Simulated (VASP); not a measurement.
# Si4Br in VASP: work function with PBE

Aim: the work function of Si4Br with PBE.

All numbers are computed with VASP 6.6.1; they aren't measurements. Logs are shortened: lines on timing, memory, paths and dates and some standing lists are left out, and cuts for length are marked.

## 1. Starting point

The cell holds a slab with vacuum, 10 atoms: a = 3.867 Å, b = 3.867 Å, c = 28.761 Å, α = 90.00°, β = 90.00°, γ = 120.00°.

The cell was built by a generator and needn't be a form met in nature.

## 2. Work function, PBE

INCAR

```
PREC = Accurate ; ENCUT = 700
EDIFF = 1E-6 ; ISMEAR = 0
SIGMA = 0.03 ; LREAL = False
LASPH = True ; NELM = 60
ALGO = Normal ; ISIF = 2
LWAVE = False ; LCHARG = True
LDIPOL = True ; IDIPOL = 3
DIPOL = 0.5 0.5 0.500 ; GGA = PE
LVHAR = True ; LVACPOTAV = True
KPAR = 4
```

KPOINTS

```
regular mesh
0
Gamma
  8 8 1
```

POSCAR

```
Si4Br                                   
1.0
    3.8669407200      0.0000000000      0.0000000000
   -1.9334703100      3.3488689400      0.0000000000
    0.0000000000      0.0000000000     28.7613145400
  Si              Br            
     8     2
Direct
     0.0000000000000000    0.0000000000000000    0.3219975238765132
     0.6666669999999968    0.3333330000000032    0.3487979420535601
     0.6666669999999968    0.3333330000000032    0.4312779488104593
     0.3333330000000032    0.6666669999999968    0.4588060822495989
     0.3333330000000032    0.6666669999999968    0.5411974077504058
     0.0000000000000000    0.0000000000000000    0.5687255411895381
     0.0000000000000000    0.0000000000000000    0.6512020579464400
     0.6666669999999968    0.3333330000000032    0.6780024761234869
     0.6666669999999968    0.3333330000000032    0.7559934067499362
     0.0000000000000000    0.0000000000000000    0.2440065932500638
```

Potentials or basis: VASP PAW PBE potentials, release 64 (Si, Br).

On the command line:

```
$ cat potpaw_PBE.64/Si/POTCAR potpaw_PBE.64/Br/POTCAR > POTCAR
$ mpirun -np 4 vasp_std > vasp.out
```

OUTCAR:

```text
PREC = Accurate
   ENCUT = 700
   EDIFF = 1E-6
   ISMEAR = 0
   LREAL = False
   LASPH = True
   NELM = 60
   ISIF = 2
   GGA = PE

 ion  position               nearest neighbor table
   1  0.000  0.000  0.322-  10 2.24   2 2.36   2 2.36   2 2.36
   2  0.667  0.333  0.349-   1 2.36   1 2.36   1 2.36   3 2.37
   3  0.667  0.333  0.431-   4 2.37   4 2.37   4 2.37   2 2.37
   4  0.333  0.667  0.459-   3 2.37   3 2.37   3 2.37   5 2.37
   5  0.333  0.667  0.541-   6 2.37   6 2.37   6 2.37   4 2.37
   6  0.000  0.000  0.569-   5 2.37   5 2.37   5 2.37   7 2.37
   7  0.000  0.000  0.651-   8 2.36   8 2.36   8 2.36   6 2.37
   8  0.667  0.333  0.678-   9 2.24   7 2.36   7 2.36   7 2.36
   9  0.667  0.333  0.756-   8 2.24
  10  0.000  0.000  0.244-   1 2.24

  LATTYP: Found a hexagonal cell.
 ALAT       =     3.8669407200
 C/A-ratio  =     7.4377438452

  Lattice vectors:

 A1 = (   3.8669407200,   0.0000000000,   0.0000000000)
 A2 = (  -1.9334703100,   3.3488689400,   0.0000000000)
 A3 = (   0.0000000000,   0.0000000000,  28.7613145400)

Analysis of symmetry for initial positions (statically):
=====================================================================
 Subroutine PRICEL returns:
 Original cell was already a primitive cell.

 Routine SETGRP: Setting up the symmetry group for a
 hexagonal supercell.

 Subroutine GETGRP returns: Found 12 space group operations
 (whereof  6 operations were pure point group operations)
 out of a pool of 24 trial point group operations.

The static configuration has the point symmetry C_3v.
 The point group associated with its full space group is D_3d.

Analysis of symmetry for dynamics (positions and initial velocities):
=====================================================================
 Subroutine PRICEL returns:
 Original cell was already a primitive cell.

 Routine SETGRP: Setting up the symmetry group for a
 hexagonal supercell.

 Subroutine GETGRP returns: Found 12 space group operations
 (whereof  6 operations were pure point group operations)
 out of a pool of 24 trial point group operations.

The dynamic configuration has the point symmetry C_3v.
 The point group associated with its full space group is D_3d.

 Subroutine INISYM returns: Found 12 space group operations
 (whereof  6 operations are pure point group operations),
 and found     1 'primitive' translations

----------------------------------------------------------------------------------------

                                     Primitive cell

  volume of cell :     372.4555

  direct lattice vectors                    reciprocal lattice vectors
     3.866940720  0.000000000  0.000000000     0.258602361  0.149304137  0.000000000
    -1.933470310  3.348868940  0.000000000     0.000000000  0.298608282  0.000000000
     0.000000000  0.000000000 28.761314540     0.000000000  0.000000000  0.034768925

  length of vectors
     3.866940720  3.866940731 28.761314540     0.298608283  0.298608282  0.034768925

  position of ions in fractional coordinates (direct lattice)
     0.000000000  0.000000000  0.321997524
     0.666667000  0.333333000  0.348797942
     0.666667000  0.333333000  0.431277949
     0.333333000  0.666667000  0.458806082
     0.333333000  0.666667000  0.541197408
     0.000000000  0.000000000  0.568725541
     0.000000000  0.000000000  0.651202058
     0.666667000  0.333333000  0.678002476
     0.666667000  0.333333000  0.755993407
     0.000000000  0.000000000  0.244006593

  ion indices of the primitive-cell ions
   primitive index   ion index
                 1           1
                 2           2
                 3           3
                 4           4
                 5           5
                 6           6
                 7           7
                 8           8
                 9           9
                10          10

----------------------------------------------------------------------------------------

 KPOINTS: regular mesh

Automatic generation of k-mesh.
 Grid dimensions read from file:
 generate k-points for:    8    8    1

 Generating k-lattice:

  Cartesian coordinates                     Fractional coordinates (reciprocal lattice)
     0.032325295  0.018663017  0.000000000     0.125000000  0.000000000  0.000000000
     0.000000000  0.037326035  0.000000000     0.000000000  0.125000000  0.000000000
     0.000000000  0.000000000  0.034768925     0.000000000  0.000000000  1.000000000

  Length of vectors
     0.037326035  0.037326035  0.034768925

  Shift w.r.t. Gamma in fractional coordinates (k-lattice)
     0.000000000  0.000000000  0.000000000

 Subroutine IBZKPT returns following result:
 ===========================================

 Found     10 irreducible k-points:

 Following reciprocal coordinates:
            Coordinates               Weight
  0.000000  0.000000  0.000000      1.000000
  0.125000  0.000000  0.000000      6.000000
  0.250000  0.000000  0.000000      6.000000
  0.375000  0.000000  0.000000      6.000000
  0.500000  0.000000  0.000000      3.000000
  0.125000  0.125000  0.000000      6.000000
  0.250000  0.125000  0.000000     12.000000
  0.375000  0.125000  0.000000     12.000000
  0.250000  0.250000  0.000000      6.000000
  0.375000  0.250000  0.000000      6.000000
   k-points           NKPTS =     10   k-points in BZ     NKDIM =     10   number of bands    NBANDS=     29
   number of dos      NEDOS =    301   number of ions     NIONS =     10
   total plane-waves  NPLWV = 324000
   dimension x,y,z NGX =    36 NGY =   36 NGZ =  250
   dimension x,y,z NGXF=    72 NGYF=   72 NGZF=  500
   ions per type =               8   2
   NGX,Y,Z   is equivalent  to a cutoff of  15.48, 15.48, 14.45 a.u.
   NGXF,Y,Z  is equivalent  to a cutoff of  30.95, 30.95, 28.90 a.u.
 SYSTEM =  unknown system
   PREC   = accura    normal or accurate (medium, high low for compatibility)
   ISTART =      0    job   : 0-new  1-cont  2-samecut
   ICHARG =      2    charge: 1-file 2-atom 10-const
   ISPIN  =      1    spin polarized calculation?
   LNONCOLLINEAR =      F non collinear calculations
   LSORBIT =      F    spin-orbit coupling
   LASPH  =      T    aspherical Exc in radial PAW
   ENCUT  =  700.0 eV  51.45 Ry    7.17 a.u.   8.34  8.34 62.05*2*pi/ulx,y,z
   NELM   =     60;   NELMIN=  2; NELMDL= -5     # of ELM steps
   EDIFF  = 0.1E-05   stopping-criterion for ELM
   LREAL  =      F    real-space projection
   EDIFFG = 0.1E-04   stopping-criterion for IOM
   NSW    =      0    number of steps for IOM
   IBRION =     -1    ionic relax: 0-MD 1-quasi-New 2-CG
   NFREE  =      0    steps in history (QN), initial steepest desc. (CG)
   ISIF   =      2    stress and relaxation
   ISYM   =      2    0-nonsym 1-usesym 2-fastsym
   POTIM  = 0.5000    time-step for ionic-motion
   TEBEG  =    0.0;   TEEND  =   0.0 temperature during run
   PSTRESS=    0.0 pullay stress
   NELECT =      46.0000    total number of electrons
   NUPDOWN=      -1.0000    fix difference up-down
   EMIN   =  10.00;   EMAX   =-10.00  energy-range for DOS
   EFERMI =   0.00;   METHOD = LEGACY
   ISMEAR =     0;   SIGMA  =   0.03  broadening in eV -4-tet -1-fermi 0-gaus
   EFERMI_NEDOS =   21; number of points for ismear=-14 and -15
   IALGO  =     38    algorithm
   IMIX   =      4    mixing-type and parameters
     AMIX     =   0.40;   BMIX     =  1.00
     AMIX_MAG =   1.60;   BMIX_MAG =  1.00
  volume/ion in A,a.u.               =      37.25       251.35
  Fermi-wavevector in a.u.,A,eV,Ry     =   0.815272  1.540641  9.043368  0.664669
  Thomas-Fermi vector in A             =   1.925330
   LORBIT       =      0    0 simple, 1 ext, 2 COOP (PROOUT), +10 PAW based schemes
   GGA     = PE    functional components
   LHFCALC =     F    Hartree Fock is set to
   AEXX    =    0.0000 exact exchange contribution
   IVDW    =     0    specifies the selected vdW correction
   LEPSILON=     F    determine dielectric tensor
   LRPA    =     F    only Hartree local field effects (RPA)
 non-spin polarized calculation
 Gauss-broadening in eV      SIGMA  =   0.03
  energy-cutoff  :      700.00
  volume of cell :      372.46
 maximum number of plane-waves:     15745
 NGX is ok and might be reduce to    36
   NGX = 17   NGY = 17   NGZ =125

 number of electron      46.0000001 magnetization

 dipolmoment           0.000000      0.000000     -0.000849 electrons x Angstroem

 Free energy of the ion-electron system (eV)
  ---------------------------------------------------
  ext. energy  EPLUGINS =         0.00000000
  ---------------------------------------------------
  free energy    TOTEN  =       -48.39849875 eV

  energy without entropy =      -48.39849875  energy(sigma->0) =      -48.39849875

 E-fermi :   0.6610     XC(G=0):  -5.7956

 val. band max:        0.5086792155   @ k =   0.0000   0.0000   0.0000
 cond. band min:       1.3526973067   @ k =   0.5000   0.0000   0.0000
 fundamental gap:      0.8440180912
 Fermi energy:         0.6610292543

 k-point     1 :       0.0000    0.0000    0.0000
  band No.  band energies     occupation
      1     -14.6600      2.00000
      2     -14.6481      2.00000
      3     -11.1604      2.00000
      4     -10.6646      2.00000
      5      -9.9624      2.00000
      6      -9.3168      2.00000
[... 21 lines left out ...]
     28       3.3333      0.00000
     29       3.3333      0.00000

 k-point     2 :       0.1250    0.0000    0.0000
  band No.  band energies     occupation
      1     -14.6160      2.00000
      2     -14.6041      2.00000
      3     -10.9841      2.00000
      4     -10.4933      2.00000
      5      -9.7951      2.00000
      6      -9.1451      2.00000
[... 248 lines left out ...]
 k-point    10 :       0.3750    0.2500    0.0000
  band No.  band energies     occupation
      1     -14.3103      2.00000
      2     -14.2984      2.00000
      3      -8.4671      2.00000
      4      -8.2759      2.00000
      5      -7.9634      2.00000
      6      -7.2501      2.00000
[... 21 lines left out ...]
     28       3.8834      0.00000
     29       4.6406      0.00000

------------------------ aborting loop because EDIFF is reached ----------------------------------------

  FORCE on cell =-STRESS in cart. coord.  units (eV):
  Direction    XX          YY          ZZ          XY          YZ          ZX
  --------------------------------------------------------------------------------------
  -------------------------------------------------------------------------------------
  Total        1.4634907      1.4634908     -0.2712461      0.0000000      0.0000000      0.0000000
  in kB        6.2954411      6.2954413     -1.1668088      0.0000001      0.0000000      0.0000000
  external PRESSURE =       3.8080245 kB  Pullay stress =       0.0000000 kB

 VOLUME and BASIS-vectors are now :
 -----------------------------------------------------------------------------
  energy-cutoff  :      700.00
  volume of cell :      372.46
      direct lattice vectors                 reciprocal lattice vectors
     3.866940720  0.000000000  0.000000000     0.258602361  0.149304137  0.000000000
    -1.933470310  3.348868940  0.000000000     0.000000000  0.298608282  0.000000000
     0.000000000  0.000000000 28.761314540     0.000000000  0.000000000  0.034768925

 POSITION                                       TOTAL-FORCE (eV/Angst)
 -----------------------------------------------------------------------------------
      0.00000      0.00000      9.26107        -0.000000      0.000000      0.004848
      1.93347      1.11629     10.03189        -0.000000      0.000000      0.007868
      1.93347      1.11629     12.40412         0.000000      0.000000      0.003035
     -0.00000      2.23258     13.19587        -0.000000      0.000000      0.008535
     -0.00000      2.23258     15.56555         0.000000      0.000000     -0.008535
      0.00000      0.00000     16.35729        -0.000000      0.000000     -0.003035
      0.00000      0.00000     18.72943         0.000000     -0.000000     -0.007868
      1.93347      1.11629     19.50024        -0.000000     -0.000000     -0.004848
      1.93347      1.11629     21.74336        -0.000000      0.000000     -0.007506
      0.00000      0.00000      7.01795         0.000000     -0.000000      0.007506
 -----------------------------------------------------------------------------------
    total drift:                               -0.001460      0.000843     -0.039876

  FREE ENERGIE OF THE ION-ELECTRON SYSTEM (eV)
  ---------------------------------------------------
  free  energy   TOTEN  =       -48.3984987546 eV

  energy  without entropy=      -48.3984987546  energy(sigma->0) =      -48.39849875

 vacuum level on the upper side and lower side of the slab         5.850         5.861
```

Wall time 94 s (4 MPI ranks of AMD EPYC 9R45 (Zen 5), shared host); peak memory 0.69 GiB.

What came out:

```
Free energy                            : -48.3985 eV
Largest force                          : 0.009 eV/Å
Band gap on the k mesh                 : 0.84 eV, indirect (least direct gap 1.49 eV)
Ionisation potential of the upper face : 5.34 eV
```

Forces in eV/Å, atoms in the order of the input:
```
Si   0.000  0.000  0.005
Si   0.000  0.000  0.008
Si   0.000  0.000  0.003
Si   0.000  0.000  0.009
Si   0.000  0.000 -0.009
Si   0.000  0.000 -0.003
Si   0.000  0.000 -0.008
Si   0.000  0.000 -0.005
Br   0.000  0.000 -0.008
Br   0.000  0.000  0.008
```

As with any semilocal functional, this PBE gap is likely too small.
